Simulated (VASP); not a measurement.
Given:

```yaml
crystal:
  lattice:
    - [0.00000, 2.06004, 2.06004]
    - [2.06004, 0.00000, 2.06004]
    - [2.06004, 2.06004, 0.00000]
  atoms:
    - { symbol: V, position: [0.00000, 0.00000, 0.00000] }
    - { symbol: N, position: [0.50000, 0.50000, 0.50000] }
```

These are PBE GGA, VASP's PBE PAW potentials (set 64) (plane waves; VASP 6.6.1) values and carry that method's errors. Run with 600 eV cut-off, 18×18×18 Γ-centred mesh, first-order Methfessel-Paxton smearing of 0.10 eV, potentials V_sv N.

Stress in GPa, positive for a compressed cell; the cube axes lie along x, y and z, and the ions stay on their sites.

```csv
strain,σxx,σyy,σzz
none,-0.26,-0.26,-0.26
εzz = +0.5 %,-0.99,-0.99,-3.42
εzz = -0.5 %,0.45,0.45,3.16
εzz = +1.0 %,-1.74,-1.74,-6.30
εzz = -1.0 %,1.18,1.18,6.81
εzz = +1.5 %,-2.52,-2.52,-8.92
εzz = -1.5 %,1.95,1.95,10.63
εzz = +2.0 %,-3.30,-3.30,-11.32
εzz = -2.0 %,2.80,2.80,14.55
```

**Question.** Fit C11 and C12 to these rows, and predict the stress for εzz = +3.0 %.

**Answer.** Least squares on Δσ_i = −C11 ε_i − C12 (ε_j + ε_k) over all components shown gives C11 = 650 GPa and C12 = 150 GPa, and so σxx, σyy, σzz = -4.77, -4.77, -19.75 GPa. The run gave -4.82, -4.82, -15.67 GPa; the difference holds the non-linear terms and numerical noise.

Left out are shears, moved atoms, failed runs and, from the fit, strains over 2.5 %.

The compound is VN in the rock salt structure, which distorts at low temperature. The run is not spin-polarised, so no magnetic state was tried. VASP warned that the highest band is occupied, so more bands are needed.
